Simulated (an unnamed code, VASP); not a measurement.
# SnH: VASP beside the unnamed code, part 2 of 2

Aim: how closely do two programs agree when they are given the same cell, functional and k mesh? The cell is generated by rule, not measured, and may not be a known phase. The cell is taken from a series of runs on this material, whose earlier steps may have relaxed, scaled, displaced or heated it; both programs get it as it stands.

VASP 6.6.1 and the unnamed code.

So far. Step 2 (unnamed code: single point, LDA, pair 1): The run ends at a pressure of 5.73 GPa, with forces up to 1.4 eV/Å. Step 3 (VASP: single point, LDA, pair 1): The run ends at a pressure of 5.53 GPa, with forces up to 1.3 eV/Å.

### Step 5. VASP: single point, LDA, pair 2

Level of this step: LDA; plane waves and PAW (Sn_d, H); invented cell (VASP).

With cell and atoms fixed, the geometry can't cause a difference; cores, projectors, grids and the points listed under the comparison can.

The input, INCAR:

```
SYSTEM = SnH
PREC = Accurate
ENCUT = 500
EDIFF = 1E-06
NELM = 120
ISMEAR = 1
SIGMA = 0.2
LREAL = .FALSE.
ALGO = Normal
GGA = PW92
NBANDS = 38
LORBIT = 11
LWAVE = .FALSE.
LCHARG = .FALSE.
ISIF = 2
LASPH = .TRUE.
GGA_COMPAT = .FALSE.
KPAR = 2
```

The input, POSCAR:

```
SnH
1.0
   -3.2044336889      0.0000000000      0.0000000000
    0.0000000000      0.0000000000     -6.1531286746
    0.0000000000     -6.4088673778      0.0000000000
Sn H
4 4
Direct
    0.0000000000      0.0002949435      0.2500000000
    0.0000000000      0.9997050565      0.7500000000
    0.5000000000      0.5000000000      0.5000000000
    0.5000000000      0.5000000000      0.0000000000
    0.0000000000      0.2500000000      0.4500691805
    0.0000000000      0.2500000000      0.0499308195
    0.0000000000      0.7500000000      0.5499308195
    0.0000000000      0.7500000000      0.9500691805
```

The input, KPOINTS:

```
Automatic mesh
0
Gamma
12 6 6
0 0 0
```

PAW data sets: Sn_d and H (LDA family, release 64).

Started as:

```sh
> mpirun -np 2 vasp_std
```

The log of the run:

```text
[banner, memory and clock lines left out]
running    2 mpi-ranks, on    1 nodes
[...]
[... a notice as in an earlier step ...]

 LDA part: xc-table for (Slater(with rela. corr.)+PW92), standard interpolation
 POSCAR, INCAR and KPOINTS ok, starting setup
[...]
entering main loop
       N       E                     dE             d eps       ncg     rms          rms(c)
DAV:   1     0.593079968851E+03    0.59308E+03   -0.29371E+04  8694   0.234E+03
DAV:   2     0.558554419467E+02   -0.53722E+03   -0.52639E+03  8512   0.594E+02
DAV:   3    -0.253792301922E+02   -0.81235E+02   -0.79099E+02  9642   0.198E+02
DAV:   4    -0.295268292272E+02   -0.41476E+01   -0.41123E+01  9798   0.482E+01
[...]
DAV:  11    -0.288403362377E+02    0.64963E-04   -0.51445E-04 11160   0.161E-01    0.198E-02
DAV:  12    -0.288403294397E+02    0.67980E-05   -0.86154E-05  9352   0.458E-02    0.917E-03
DAV:  13    -0.288403296363E+02   -0.19655E-06   -0.42759E-06  8184   0.111E-02
   1 F= -.28840330E+02 E0= -.28842134E+02  d E =0.541424E-02
```

Parts of OUTCAR (step 5):

```text
  Total       -0.5223564      1.1070270      0.4227065      0.0000000     -0.0000000      0.0000000
  in kB       -6.6229114     14.0358984      5.3594589      0.0000000     -0.0000000      0.0000000
  external PRESSURE =       4.2574820 kB  Pullay stress =       0.0000000 kB

 POSITION                                       TOTAL-FORCE (eV/Angst)
 -----------------------------------------------------------------------------------
      0.00000     -1.60222     -0.00181        -0.000000      0.000000      0.025219
      0.00000     -4.80665     -6.15131        -0.000000      0.000000     -0.025219
     -1.60222     -3.20443     -3.07656        -0.000000      0.000000      0.000000
     -1.60222      0.00000     -3.07656        -0.000000      0.000000      0.000000
      0.00000     -2.88443     -1.53828        -0.000000     -0.087515     -0.104678
      0.00000     -0.32000     -1.53828        -0.000000      0.087515     -0.104678
      0.00000     -3.52443     -4.61485        -0.000000      0.087515      0.104678
      0.00000     -6.08887     -4.61485         0.000000     -0.087515      0.104678
 -----------------------------------------------------------------------------------
    total drift:                               -0.000000      0.000000      0.000000

  FREE ENERGIE OF THE ION-ELECTRON SYSTEM (eV)
  ---------------------------------------------------
  free  energy   TOTEN  =       -28.8403296363 eV

  energy  without entropy=      -28.8457438811  energy(sigma->0) =      -28.84213438

[... 3 further parts left out ...]
[key lines of the parts left out:]
E-fermi :   7.0238
```

The run ends at a pressure of 0.43 GPa, with forces up to 0.14 eV/Å.

### Step 6. The unnamed code: single point, LDA, pair 2

The same cell, functional (in two slightly different forms), mesh and smearing now go to the unnamed code, which takes its cutoff from its data sets.

The cell is taken from a series of runs on this material, whose earlier steps may have relaxed, scaled, displaced or heated it; both programs get it as it stands.

The input, input.yaml:

```yaml
crystal:
  lattice:
    - [-3.2044336889, 0.0, 0.0]
    - [0.0, 0.0, -6.1531286746]
    - [0.0, -6.4088673778, 0.0]
  atoms:
    - { symbol: Sn, position: [1.0, 0.0002949435, 0.25] }
    - { symbol: Sn, position: [1.0, -0.0002949435, 0.75] }
    - { symbol: Sn, position: [0.5, 0.5, 0.5] }
    - { symbol: Sn, position: [0.5, 0.5, 1.0] }
    - { symbol: H, position: [1.0, 0.25, 0.4500691805] }
    - { symbol: H, position: [1.0, 0.25, 1.0499308195] }
    - { symbol: H, position: [1.0, 0.75, 0.5499308195] }
    - { symbol: H, position: [1.0, 0.75, 0.9500691805] }
kpoints:
  mp_grid: { grid: [12, 6, 6] }
hamiltonian:
  xc: lda
  pseudopotentials: { kind: nc }
scf:
  occupations: { method: methfessel_paxton, width: 0.2 }
output:
  forces: true
  stress: true
  eigenvalues: true
```

Started as:

```sh
> dft run input.yaml --threads 8 --pin off --max-ram 14336MiB --backend cpu --events-out ev --progress --plain --runs-dir out
```

The log of the run:

```text
[...]
Crystal: 8 atoms, lattice volume = 126.366 Å³
Basis set: ecut = 1006.821291 eV, 9195 PW (Γ)
Bands: 38, of which v1, the nominal top of the filled ones, is band 30 counted from 1 (29 counted from 0)
Symmetry: 8 space group operations
[...]
k-points: 112 of 432
[...]
k-point 0: bands = [... 26 lower, 5.6648, 6.5716, 7.8887, 12.0790, 12.8701, 13.1788, 13.3113, 13.7474, ... 4 higher]
  k-point 1: bands = [... 26 lower, 5.3566, 7.4749, 8.2118, 11.2149, 13.0483, 13.0881, 13.2868, 13.8448, ... 4 higher]
  k-point 2: bands = [... 26 lower, 5.8633, 8.3214, 9.0092, 10.4315, 12.2647, 12.7167, 13.4500, 13.6054, ... 4 higher]
  k-point 111: bands = [... 26 lower, 6.2026, 6.2026, 8.6077, 8.6077, 10.4739, 10.4739, 11.5269, 11.5269, ... 4 higher]
[key lines of the parts left out:]
SCF converged after 8 iterations
Free energy (F): -8612.407921 eV
Fermi energy:    9.673798 eV
P = ⅓ Tr σ = 0.6300 GPa (6.300 kbar)
```

Wall time 8.5 s (8 threads of AMD EPYC 7R43 (Zen 3), shared host); peak memory 1.7 GiB.

The run ends at a pressure of 0.63 GPa, with forces up to 0.14 eV/Å.

### Step 7. Side by side

Compared:

```
      quantity  unnamed  VASP  difference
pressure (GPa)    0.63  0.43       +0.20
```

Forces (eV/Å; atoms numbered as in POSCAR):

```csv
atom,"unnamed code x, y, z","VASP x, y, z"
Sn1,"0.000, 0.000, 0.032","0.000, 0.000, 0.025"
Sn2,"0.000, 0.000, -0.032","0.000, 0.000, -0.025"
Sn3,"0.000, 0.000, 0.000","0.000, 0.000, 0.000"
Sn4,"0.000, 0.000, 0.000","0.000, 0.000, 0.000"
H5,"0.000, -0.093, -0.106","0.000, -0.088, -0.105"
H6,"0.000, 0.093, -0.106","0.000, 0.088, -0.105"
H7,"0.000, 0.093, 0.106","0.000, 0.088, 0.105"
H8,"0.000, -0.093, 0.106","0.000, -0.088, 0.105"
```

The forces differ by 3.0 meV/Å r.m.s., which is 5.3 % of the r.m.s. force of 0.056 eV/Å (both taken over all components).

### Step 8. VASP: single point, LDA, pair 3

With cell and atoms fixed, the geometry can't cause a difference; cores, projectors, grids and the points listed under the comparison can.

INCAR is that of step 5.

The input, POSCAR:

```
SnH
1.0
   -3.2044336889      0.0000000000      0.0000000000
    0.0000000000      0.0000000000     -6.1531286746
    0.0000000000     -6.4088673778      0.0000000000
Sn H
4 4
Direct
    0.0000000000      0.0004147642      0.2500000000
    0.0000000000      0.9995852358      0.7500000000
    0.5000000000      0.5000000000      0.5000000000
    0.5000000000      0.5000000000      0.0000000000
    0.0000000000      0.2500000000      0.4297847851
    0.0000000000      0.2500000000      0.0702152149
    0.0000000000      0.7500000000      0.5702152149
    0.0000000000      0.7500000000      0.9297847851
```

KPOINTS is that of step 5.

Started as:

```sh
> mpirun -np 2 vasp_std
```

The log of the run:

```text
[... set-up lines as in an earlier step ...]
 entering main loop
       N       E                     dE             d eps       ncg     rms          rms(c)
DAV:   1     0.594373363996E+03    0.59437E+03   -0.29376E+04  8692   0.234E+03
DAV:   2     0.560552652595E+02   -0.53832E+03   -0.52734E+03  8512   0.595E+02
DAV:   3    -0.253730844730E+02   -0.81428E+02   -0.79375E+02  9676   0.198E+02
DAV:   4    -0.295174838054E+02   -0.41444E+01   -0.41088E+01  9726   0.485E+01
[...]
DAV:  11    -0.287389546972E+02    0.72078E-04   -0.18025E-04 11430   0.934E-02    0.280E-02
DAV:  12    -0.287389502719E+02    0.44253E-05   -0.77406E-05 10284   0.604E-02    0.558E-03
DAV:  13    -0.287389512487E+02   -0.97681E-06   -0.72646E-06  7956   0.166E-02
   1 F= -.28738951E+02 E0= -.28740643E+02  d E =0.507460E-02
```

From OUTCAR (step 8):

```text
  Total       -0.9178320      2.1393519      1.3152466      0.0000000      0.0000000      0.0000000
  in kB      -11.6371114     27.1246558     16.6758968      0.0000000      0.0000000      0.0000000
  external PRESSURE =      10.7211470 kB  Pullay stress =       0.0000000 kB

 POSITION                                       TOTAL-FORCE (eV/Angst)
 -----------------------------------------------------------------------------------
      0.00000     -1.60222     -0.00255         0.000000     -0.000000      0.296331
      0.00000     -4.80665     -6.15058        -0.000000      0.000000     -0.296331
     -1.60222     -3.20443     -3.07656        -0.000000      0.000000     -0.000000
     -1.60222      0.00000     -3.07656        -0.000000      0.000000     -0.000000
      0.00000     -2.75443     -1.53828        -0.000000     -0.314446     -0.255353
      0.00000     -0.45000     -1.53828        -0.000000      0.314446     -0.255353
      0.00000     -3.65443     -4.61485        -0.000000      0.314446      0.255353
      0.00000     -5.95887     -4.61485        -0.000000     -0.314446      0.255353
 -----------------------------------------------------------------------------------
    total drift:                               -0.000000      0.000000      0.000000

  FREE ENERGIE OF THE ION-ELECTRON SYSTEM (eV)
  ---------------------------------------------------
  free  energy   TOTEN  =       -28.7389512487 eV

  energy  without entropy=      -28.7440258479  energy(sigma->0) =      -28.74064278

[... 2 parts as in an earlier step ...]

[... 1 further part left out ...]
[key lines of the parts left out:]
E-fermi :   6.9482
```

The run ends at a pressure of 1.07 GPa, with forces up to 0.41 eV/Å.

### Step 9. The unnamed code: single point, LDA, pair 3

The same cell, functional (in two slightly different forms), mesh and smearing now go to the unnamed code, which takes its cutoff from its data sets.

The cell is taken from a series of runs on this material, whose earlier steps may have relaxed, scaled, displaced or heated it; both programs get it as it stands.

input.yaml, the sections that differ from step 6:

```yaml
crystal:
  lattice:
    - [-3.2044336889, 0.0, 0.0]
    - [0.0, 0.0, -6.1531286746]
    - [0.0, -6.4088673778, 0.0]
  atoms:
    - { symbol: Sn, position: [1.0, 0.0004147642, 0.25] }
    - { symbol: Sn, position: [1.0, -0.0004147642, 0.75] }
    - { symbol: Sn, position: [0.5, 0.5, 0.5] }
    - { symbol: Sn, position: [0.5, 0.5, 1.0] }
    - { symbol: H, position: [1.0, 0.25, 0.4297847851] }
    - { symbol: H, position: [1.0, 0.25, 1.0702152149] }
    - { symbol: H, position: [1.0, 0.75, 0.5702152149] }
    - { symbol: H, position: [1.0, 0.75, 0.9297847851] }
# kpoints, hamiltonian, scf, output: as in step 6
```

Started as:

```sh
> dft run input.yaml --threads 8 --pin off --max-ram 14336MiB --backend cpu --events-out ev --progress --plain --runs-dir out
```

The log of the run:

```text
[...]
Crystal: 8 atoms, lattice volume = 126.366 Å³
Basis set: ecut = 1006.821291 eV, 9195 PW (Γ)
Bands: 38, of which v1, the nominal top of the filled ones, is band 30 counted from 1 (29 counted from 0)
Symmetry: 8 space group operations
[...]
k-points: 112 of 432
[...]
k-point 0: bands = [... 26 lower, 5.6948, 6.5199, 7.3983, 12.6426, 12.7429, 13.1710, 13.2415, 13.5040, ... 4 higher]
  k-point 1: bands = [... 26 lower, 5.3816, 7.4441, 7.7657, 11.4720, 12.8163, 13.2617, 13.2791, 13.7689, ... 4 higher]
  k-point 2: bands = [... 26 lower, 5.8974, 8.0566, 8.9806, 10.4814, 11.9868, 12.7188, 13.5980, 13.6546, ... 4 higher]
  k-point 111: bands = [... 26 lower, 6.1929, 6.1929, 8.5427, 8.5427, 10.2525, 10.2525, 11.5006, 11.5006, ... 4 higher]
[key lines of the parts left out:]
SCF converged after 8 iterations
Free energy (F): -8612.302713 eV
Fermi energy:    9.598813 eV
P = ⅓ Tr σ = 1.2674 GPa (12.674 kbar)
```

The job ended after 7.8 s (8 threads of AMD EPYC 7R43 (Zen 3), shared host; peak memory 1.6 GiB).

The run ends at a pressure of 1.27 GPa, with forces up to 0.41 eV/Å.

### Step 10. Differences

The two programs side by side:

| quantity | unnamed code | VASP | difference |
| --- | --- | --- | --- |
| pressure (GPa) | 1.27 | 1.07 | +0.20 |

Forces (eV/Å; atoms numbered as in POSCAR):

```csv
atom,"unnamed code x, y, z","VASP x, y, z"
Sn1,"0.000, 0.000, 0.308","0.000, 0.000, 0.296"
Sn2,"0.000, 0.000, -0.308","0.000, 0.000, -0.296"
Sn3,"0.000, 0.000, 0.000","0.000, 0.000, 0.000"
Sn4,"0.000, 0.000, 0.000","0.000, 0.000, 0.000"
H5,"0.000, -0.324, -0.259","0.000, -0.314, -0.255"
H6,"0.000, 0.324, -0.259","0.000, 0.314, -0.255"
H7,"0.000, 0.324, 0.259","0.000, 0.314, 0.255"
H8,"0.000, -0.324, 0.259","0.000, -0.314, 0.255"
```

The forces differ by 5.3 meV/Å r.m.s., which is 2.9 % of the r.m.s. force of 0.186 eV/Å (both taken over all components).

### Step 11. Results

```yaml
r_m_s_force_difference_single_point_lda_pair_1: 2.5 % of the r.m.s. force
r_m_s_force_difference_single_point_lda_pair_2: 3 meV/Å
r_m_s_force_difference_single_point_lda_pair_3: 5.3 meV/Å
```

What this shows: The r.m.s. force difference is 2.5 % of the r.m.s. force (single point, LDA, pair 1), within the 3 % picked in this series as the mark of a large difference. 5 further pairs of this series are not shown here. How closely two codes agree says nothing of how well the functional describes the real material.

[Lines on the potential files, build, host, timing and source positions are cut from VASP's logs without a mark.]

[Logs are printed without paths, hosts, clocks, repeated set-up lines and the standing remarks that a program may print on its own settings, such as how far it seeks lower states.]

[Hosts, paths, dates, database ids (printed as entryN), source tags and the programs' standing remarks are cut or masked in the printed files.]

[VASP runs that did not converge can be left out without a line of their own.]
